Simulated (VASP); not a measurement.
**Band edges against the vacuum: AlN(110)**

Where do the bulk band edges lie against the vacuum outside AlN(110)? The cell is generated by rule, not measured, and may not be a known phase.

Main program and level: VASP 6.6.1; PBE; plane waves and PAW (Al, N), in the first sound run; inputs show where later runs differ.

The structure was built from a prototype and need not be the compound's stable phase.

## (1) The structure

It takes space group F-43m (No. 216, cubic). Conventional cell: a = 4.380 Å, b = 4.380 Å, c = 4.380 Å, α = 90.00°, β = 90.00°, γ = 90.00°. Nearest to Al lie 4 N at 1.90 Å. Nearest to N lie 4 Al at 1.90 Å. Farther neighbours and most contacts between anions are not listed.

## (2) Relaxing the bulk crystal

The later steps need the crystal at this functional's own lattice; a raised cutoff keeps the stress reliable while the cell changes.

Input file INCAR:

```
SYSTEM = AlN
PREC = Accurate
ENCUT = 520
EDIFF = 1E-06
NELM = 120
ISMEAR = 0
SIGMA = 0.03
LREAL = .FALSE.
ALGO = Normal
GGA = PE
NBANDS = 10
LORBIT = 11
LWAVE = .FALSE.
LCHARG = .FALSE.
KPAR = 4
IBRION = 2
NSW = 40
ISIF = 3
EDIFFG = -0.02
POTIM = 0.4
```

Input file POSCAR:

```
AlN
1.0
    0.0000000000      2.1900000000      2.1900000000
    2.1900000000      0.0000000000      2.1900000000
    2.1900000000      2.1900000000      0.0000000000
Al N
1 1
Direct
    0.0000000000      0.0000000000      0.0000000000
    0.2500000000      0.2500000000      0.2500000000
```

Input file KPOINTS:

```
Automatic mesh
0
Gamma
7 7 7
0 0 0
```

Potentials, in the order of the species: Al and N (PBE family, release 64).

On the command line:

```bash
$ mpirun -np 4 vasp_std
```

Then come: band edges of the bulk; surface relaxation; potential and states of the slab; lining up bulk and slab.

Q: Predict the ionisation energy; electron affinity; and surface energy, relaxed.

The bulk valence-band top lies 6.20 eV below the vacuum of AlN(110), and the conduction-band bottom 2.84 eV. The top layer buckles by 0.19 Å, a tilt of 12°, with N outermost. The surface costs 2.24 J/m². The slab's least gap is 2.65 eV, against 3.36 eV in the bulk. Confinement widens it, surface states can narrow it, and the two gaps need not lie at the same wave vector; the faces' own affinities count to the slab's lowest empty state. The offsets of the four middle atoms spread by 0.02 eV; a shift common to all four would not show in it. The bulk edges are read on a mesh, so a band minimum between its points makes the gap too large and the affinity too small. One thickness was run.

```
ionisation energy       : 6.20 eV
electron affinity       : 2.84 eV
buckling                : 0.189 Å
surface energy, relaxed : 2.24 J/m²
```

Semilocal band edges put the valence top too high and the gap too small.

Wall times in the study that this comes from, which may hold more runs than are used here (VASP, PBE, AlN), all on 4 MPI ranks of AMD EPYC 7R43 (Zen 3), shared host:

| run | atoms | k-mesh | cutoff | wall time |
| --- | --- | --- | --- | --- |
| cell relaxation | 2 | 7×7×7 | 520 eV | 7 s |
| SCF | 2 | 17×17×17 | 440 eV | 7.6 s |
| relaxation of atoms | 18 | 8×6×1 | 440 eV | 8.2 min |
| SCF and bands | 18 | 8×6×1 | 440 eV | 4.3 min |

[Lines on the potential files, build, host, timing and source positions are cut from VASP's logs without a mark.]

[Logs are printed without paths, hosts, clocks, repeated set-up lines and the standing remarks that a program may print on its own settings, such as how far it seeks lower states.]

[Hosts, paths, dates, database ids (printed as entryN), source tags and the programs' standing remarks are cut or masked in the printed files.]

[Runs that stopped without an error message from VASP are left out.]

[In band tables of VASP the shares of atoms and orbitals are scaled to a sum of 1 inside the atoms' spheres.]
